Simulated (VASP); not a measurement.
All values below come from PBEsol GGA with spin-orbit coupling, VASP's PBE PAW potentials (set 64) (plane waves; VASP).

Input for VASP

**KPOINTS**
```
K-points
0
G
  5 5 5
0 0 0
```

**INCAR**
```
! general
SYSTEM     = SnS
PREC       = Accurate
ENCUT      = 400   ! plane-wave cut-off (eV)
LREAL      = .FALSE.   ! projection in real space or not
LASPH      = .TRUE.

! electronic loop
EDIFF      = 1E-6
NELM       = 100
ALGO       = Normal   ! blocked Davidson
LMAXMIX    = 4

! smearing
ISMEAR     = 0   ! Gaussian
SIGMA      = 0.05   ! width (eV)

! functional
GGA        = PS   ! PBEsol
GGA_COMPAT = .FALSE.

! spin
MAGMOM     = 12*0
LSORBIT    = .TRUE.

! output
LWAVE      = .FALSE.
LCHARG     = .FALSE.
```

### KPOINTS_OPT
```
k-points along high-symmetry lines
5
Line-mode
Reciprocal
  0.000000   0.000000   0.000000 ! GAMMA
 -0.500000   0.500000   0.000000 ! Y

 -0.500000   0.500000   0.000000 ! Y
 -0.282639   0.717361   0.000000 ! C_0

  0.282639   0.282639   0.000000 ! SIGMA_0
  0.000000   0.000000   0.000000 ! GAMMA

  0.000000   0.000000   0.000000 ! GAMMA
  0.000000   0.000000   0.500000 ! Z

  0.000000   0.000000   0.500000 ! Z
  0.282639   0.282639   0.500000 ! A_0

 -0.282639   0.717361   0.500000 ! E_0
 -0.500000   0.500000   0.500000 ! T

 -0.500000   0.500000   0.500000 ! T
 -0.500000   0.500000   0.000000 ! Y

  0.000000   0.000000   0.000000 ! GAMMA
  0.000000   0.500000   0.000000 ! S

  0.000000   0.500000   0.000000 ! S
  0.000000   0.500000   0.500000 ! R

  0.000000   0.500000   0.500000 ! R
  0.000000   0.000000   0.500000 ! Z

  0.000000   0.000000   0.500000 ! Z
 -0.500000   0.500000   0.500000 ! T
```

File POSCAR:
```
SnS
1
    2.0201381689    -5.6498014341    -0.0000000000
    2.0201381689     5.6498014341     0.0000000000
    0.0000000000    -0.0000000000     4.0361540364
Sn S
2 2
Direct
  0.8772113035   0.1227886965   0.2500000000
  0.1227886965   0.8772113035   0.7500000000
  0.6482136360   0.3517863640   0.2500000000
  0.3517863640   0.6482136360   0.7500000000
```

POTCAR, in this order: Sn_d S (PBE.64 set). Program: vasp_ncl.

The resulting files:

### OSZICAR
```
       N       E                     dE             d eps       ncg     rms          rms(c)
DAV:   1     0.417220891477E+03    0.41722E+03   -0.16007E+04  2776   0.195E+03
DAV:   2     0.528324044267E+02   -0.36439E+03   -0.35317E+03  2616   0.583E+02
DAV:   3    -0.151672763670E+02   -0.68000E+02   -0.65365E+02  3160   0.204E+02
DAV:   4    -0.195995088039E+02   -0.44322E+01   -0.43715E+01  3056   0.547E+01
DAV:   5    -0.197751748934E+02   -0.17567E+00   -0.17536E+00  3248   0.110E+01    0.825E+00
DAV:   6    -0.192480658276E+02    0.52711E+00   -0.11871E+00  3568   0.812E+00    0.540E+00
DAV:   7    -0.192416858258E+02    0.63800E-02   -0.36988E-01  3480   0.334E+00    0.206E+00
DAV:   8    -0.192372513172E+02    0.44345E-02   -0.34091E-02  3424   0.162E+00    0.709E-01
DAV:   9    -0.192372943066E+02   -0.42989E-04   -0.31200E-03  2944   0.445E-01    0.185E-01
DAV:  10    -0.192372261069E+02    0.68200E-04   -0.10934E-03  3976   0.219E-01    0.782E-02
DAV:  11    -0.192372525385E+02   -0.26432E-04   -0.28219E-04  3344   0.142E-01    0.231E-02
DAV:  12    -0.192372481214E+02    0.44172E-05   -0.20601E-05  3544   0.441E-02    0.129E-02
DAV:  13    -0.192372475131E+02    0.60832E-06   -0.57789E-06  2592   0.125E-02
   1 F= -.19237248E+02 E0= -.19237248E+02  d E =-.135055E-11  mag=     0.0000    -0.0000    -0.0000
       N       E                     dE             ncg
       N       E                     dE             ncg
       N       E                     dE             ncg
```

OUTCAR:
```
------------------------ aborting loop because EDIFF is reached ----------------------------------------
  FORCE on cell =-STRESS in cart. coord.  units (eV):
  Direction    XX          YY          ZZ          XY          YZ          ZX
  --------------------------------------------------------------------------------------
  Total       -0.0269020     -0.0139984     -0.0237005      0.0000000     -0.0000000      0.0000000
  in kB       -0.4678247     -0.2434323     -0.4121510      0.0000000     -0.0000000      0.0000000
  external PRESSURE =      -0.3744693 kB  Pullay stress =       0.0000000 kB
  volume of cell :       92.13
      direct lattice vectors                 reciprocal lattice vectors
     2.020138169 -5.649801434  0.000000000     0.247507823 -0.088498685  0.000000000
     2.020138169  5.649801434  0.000000000     0.247507823  0.088498685  0.000000000
     0.000000000  0.000000000  4.036154036     0.000000000  0.000000000  0.247760613
  FREE ENERGIE OF THE ION-ELECTRON SYSTEM (eV)
  ---------------------------------------------------
  free  energy   TOTEN  =       -19.2372475131 eV

  energy  without entropy=      -19.2372475131  energy(sigma->0) =      -19.23724751

 Ion:    1  E_soc:     -0.0824259

 Ion:    2  E_soc:     -0.0824259

 Ion:    3  E_soc:     -0.0021875

 Ion:    4  E_soc:     -0.0021875
```
(Selected blocks of OUTCAR.)

OUTCAR:
```
 val. band max:        6.8336303977   @ k =   0.4000   0.2000   0.0000

 cond. band min:       7.3561485694   @ k =   0.4000   0.4000   0.0000


 Fermi energy:         7.0590208320

 k-point     1 :       0.0000    0.0000    0.0000
  band No.  band energies     occupation
      1     -15.1504      1.00000
      2     -15.1504      1.00000
      3     -15.1444      1.00000
      4     -15.1444      1.00000
      5     -15.1186      1.00000
      6     -15.1186      1.00000
      7     -15.1068      1.00000
      8     -15.1068      1.00000
      9     -14.1282      1.00000
     10     -14.1282      1.00000
     11     -14.1266      1.00000
     12     -14.1266      1.00000
     13     -14.1023      1.00000
     14     -14.1023      1.00000
     15     -14.0931      1.00000
     16     -14.0931      1.00000
     17     -14.0764      1.00000
     18     -14.0764      1.00000
     19     -14.0520      1.00000
     20     -14.0520      1.00000
     21      -7.3769      1.00000
     22      -7.3769      1.00000
     23      -5.4152      1.00000
     24      -5.4152      1.00000
     25       0.7283      1.00000
     26       0.7283      1.00000
     27       0.8990      1.00000
     28       0.8990      1.00000
     29       1.9894      1.00000
     30       1.9894      1.00000
     31       2.7936      1.00000
     32       2.7936      1.00000
     33       3.1919      1.00000
     34       3.1919      1.00000
     35       4.0439      1.00000
     36       4.0439      1.00000
     37       4.6256      1.00000
     38       4.6256      1.00000
     39       6.0546      1.00000
     40       6.0546      1.00000
     41      10.1237      0.00000
     42      10.1237      0.00000
     43      10.7856      0.00000
     44      10.7856      0.00000
     45      10.8401      0.00000
     46      10.8401      0.00000
     47      11.5304      0.00000
     48      11.5304      0.00000

 k-point     2 :       0.2000    0.0000    0.0000
  band No.  band energies     occupation
...
```

The structure comes from a measured SnS entry (Cmcm) of the Crystallography Open Database, whose conditions weren't checked. It was relaxed first, which changed the volume by -7 %.
